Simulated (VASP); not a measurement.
Here is the system:

```
Al2CdS4
1.0
   -2.79486     2.79486     5.08607
    2.79486    -2.79486     5.08607
    2.79486     2.79486    -5.08607
Al Cd S
2 1 4
Cartesian
  0.00000   2.79486   2.54304
  0.00000   0.00000   5.08607
  0.00000   0.00000   0.00000
 -1.23063   1.31554   3.72046
  1.31554   1.23063   6.45168
  4.02549   1.47932  -1.36561
  1.47932   1.56422   1.36561
```

The numbers are results of PBEsol GGA, VASP's PBE PAW potentials (set 64) (plane waves; VASP), not measurements. Run with 300 eV cut-off, 6×6×6 Γ-centred mesh, Gaussian smearing of 0.010 eV, potentials Al Cd S.

At this cut-off the stress carries a Pulay error, which pulls relaxed volumes low.

Question: Give the force on each atom (eV/Å).

Answer: 
| atom | Fx | Fy | Fz |
|---|---|---|---|
| Al1 | 0.000 | 0.000 | 0.000 |
| Al2 | 0.000 | 0.000 | 0.000 |
| Cd3 | 0.000 | 0.000 | 0.000 |
| S4 | -0.179 | 0.018 | -0.011 |
| S5 | 0.018 | 0.179 | 0.011 |
| S6 | 0.179 | -0.018 | -0.011 |
| S7 | -0.018 | -0.179 | 0.011 |

Question: Give the stress tensor in GPa (positive for a compressed cell).

Answer: 
```
-0.66   0.00   0.00
 0.00  -0.66   0.00
 0.00   0.00  -0.63
```
The pressure is its mean diagonal, -0.65 GPa.

The structure comes from a computed database's Al2CdS4 entry (I-4); how it stands against other phases isn't given here. The cell was not relaxed at this level.
